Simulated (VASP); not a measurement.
Calculation: PBE GGA, VASP's PBE PAW potentials (set 64) (plane waves; VASP).

Input for VASP

### POSCAR
```
CdSe
1
    4.3907780000     0.0000000000     0.0000000000
   -2.1953890000     3.8025250000     0.0000000000
    0.0000000000     0.0000000000    21.5453620000
Cd Se
6 6
Direct
  0.0000000000   0.0000000000   0.0000000000
  0.0000000000   0.0000000000   0.5000000000
  0.6666670000   0.3333330000   0.8332500000
  0.3333330000   0.6666670000   0.3332500000
  0.6666670000   0.3333330000   0.1665000000
  0.3333330000   0.6666670000   0.6665000000
  0.0000000000   0.0000000000   0.8746000000
  0.0000000000   0.0000000000   0.3746000000
  0.6666670000   0.3333330000   0.7078500000
  0.3333330000   0.6666670000   0.2078500000
  0.6666670000   0.3333330000   0.0415000000
  0.3333330000   0.6666670000   0.5415000000
```

### INCAR
```
ISYM=0
LCHARG=F
PREC=Accurate
LMAXMIX=4
GGA=PE   # PBE
NELM=100   # most electronic steps
ALGO=Normal   # blocked Davidson
LREAL=F
SYSTEM=CdSe
SIGMA=0.05   # width (eV)
LWAVE=F
ISIF=2
LASPH=T
ISMEAR=-1
EDIFF=1E-6
ENCUT=300
```

KPOINTS:
```
Automatic mesh
0
Gamma
4 4 1
0.5 0.5 0.5
```

POTCAR, in this order: Cd Se (PBE.64 set). Program: vasp_std.

Output of the run:

File OSZICAR:
```
       N       E                     dE             d eps       ncg     rms          rms(c)
DAV:   1     0.559517742303E+03    0.55952E+03   -0.38223E+04  3112   0.978E+02
DAV:   2    -0.135048631835E+01   -0.56087E+03   -0.54948E+03  3512   0.288E+02
DAV:   3    -0.349028490754E+02   -0.33552E+02   -0.33336E+02  3528   0.682E+01
DAV:   4    -0.353290386815E+02   -0.42619E+00   -0.42535E+00  3512   0.726E+00
DAV:   5    -0.353346995898E+02   -0.56609E-02   -0.56599E-02  3544   0.740E-01    0.144E+01
DAV:   6    -0.331255224765E+02    0.22092E+01   -0.50205E+00  3456   0.119E+01    0.113E+01
DAV:   7    -0.330614739966E+02    0.64048E-01   -0.22708E+00  3264   0.464E+00    0.283E+00
DAV:   8    -0.330174008703E+02    0.44073E-01   -0.33656E-01  3320   0.308E+00    0.716E-01
DAV:   9    -0.330192040617E+02   -0.18032E-02   -0.37047E-02  3384   0.118E+00    0.271E-01
DAV:  10    -0.330193023862E+02   -0.98324E-04   -0.30438E-03  3512   0.382E-01    0.101E-01
DAV:  11    -0.330196174577E+02   -0.31507E-03   -0.52964E-04  3368   0.826E-02    0.439E-02
DAV:  12    -0.330196901259E+02   -0.72668E-04   -0.76883E-05  3304   0.307E-02    0.144E-02
DAV:  13    -0.330196999092E+02   -0.97832E-05   -0.27384E-05  3440   0.232E-02    0.386E-03
DAV:  14    -0.330197007878E+02   -0.87864E-06   -0.35317E-06  2584   0.102E-02
   1 F= -.33019701E+02 E0= -.33019701E+02  d E =-.602680E-08
```

### OUTCAR
```
------------------------ aborting loop because EDIFF is reached ----------------------------------------
  FORCE on cell =-STRESS in cart. coord.  units (eV):
  Direction    XX          YY          ZZ          XY          YZ          ZX
  --------------------------------------------------------------------------------------
  Total       -0.2543766     -0.2544558     -0.5216451     -0.0000882     -0.0000006      0.0000002
  in kB       -1.1329753     -1.1333280     -2.3233700     -0.0003930     -0.0000025      0.0000010
  external PRESSURE =      -1.5298911 kB  Pullay stress =       0.0000000 kB
  volume of cell :      359.72
      direct lattice vectors                 reciprocal lattice vectors
     4.390778000  0.000000000  0.000000000     0.227750071  0.131491575  0.000000000
    -2.195389000  3.802525000  0.000000000     0.000000000  0.262983149  0.000000000
     0.000000000  0.000000000 21.545362000     0.000000000  0.000000000  0.046413701
  FREE ENERGIE OF THE ION-ELECTRON SYSTEM (eV)
  ---------------------------------------------------
  free  energy   TOTEN  =       -33.0197007878 eV

  energy  without entropy=      -33.0197007818  energy(sigma->0) =      -33.01970078
```
(Selected blocks of OUTCAR.)

### OUTCAR
```
 val. band max:        0.3010289674   @ k =  -0.1250   0.0000   0.5000

 cond. band min:       2.2014664894   @ k =  -0.1250   0.0000   0.5000


 Fermi energy:         1.2544822269

 k-point     1 :       0.1250    0.1250    0.5000
  band No.  band energies     occupation
      1     -11.6754      2.00000
      2     -11.6754      2.00000
      3     -11.5636      2.00000
      4     -11.5636      2.00000
      5     -11.4535      2.00000
      6     -11.4535      2.00000
      7      -7.2193      2.00000
      8      -7.2193      2.00000
      9      -7.2074      2.00000
     10      -7.2074      2.00000
     11      -7.1812      2.00000
     12      -7.1812      2.00000
     13      -7.1727      2.00000
     14      -7.1727      2.00000
     15      -7.1514      2.00000
     16      -7.1514      2.00000
     17      -7.1445      2.00000
     18      -7.1445      2.00000
     19      -7.1292      2.00000
     20      -7.1292      2.00000
     21      -7.0340      2.00000
     22      -7.0340      2.00000
     23      -6.9756      2.00000
     24      -6.9756      2.00000
     25      -6.9652      2.00000
     26      -6.9652      2.00000
     27      -6.9475      2.00000
     28      -6.9475      2.00000
     29      -6.9368      2.00000
     30      -6.9368      2.00000
     31      -6.9243      2.00000
     32      -6.9243      2.00000
     33      -6.9028      2.00000
     34      -6.9028      2.00000
     35      -6.6840      2.00000
     36      -6.6840      2.00000
     37      -3.2049      2.00000
     38      -3.2049      2.00000
     39      -2.3701      2.00000
     40      -2.3701      2.00000
     41      -1.5869      2.00000
     42      -1.5869      2.00000
     43      -1.3011      2.00000
     44      -1.3011      2.00000
     45      -0.7766      2.00000
     46      -0.7766      2.00000
     47      -0.5454      2.00000
     48      -0.5454      2.00000
     49      -0.3048      2.00000
     50      -0.3048      2.00000
     51      -0.0995      2.00000
...
```

At this cut-off the stress carries a Pulay error, which pulls relaxed volumes low.

The structure was generated: CdSe was put into an ordered model structure, which need not be its known phase. The cell was not relaxed at this level. The shifted k-mesh leaves out Γ, where CdSe has its band edges, so the band edges printed above are only those of the mesh and make the gap far too wide. The run is one of a series of settings (ISYM = 0 against the base run), some of them coarse on purpose.
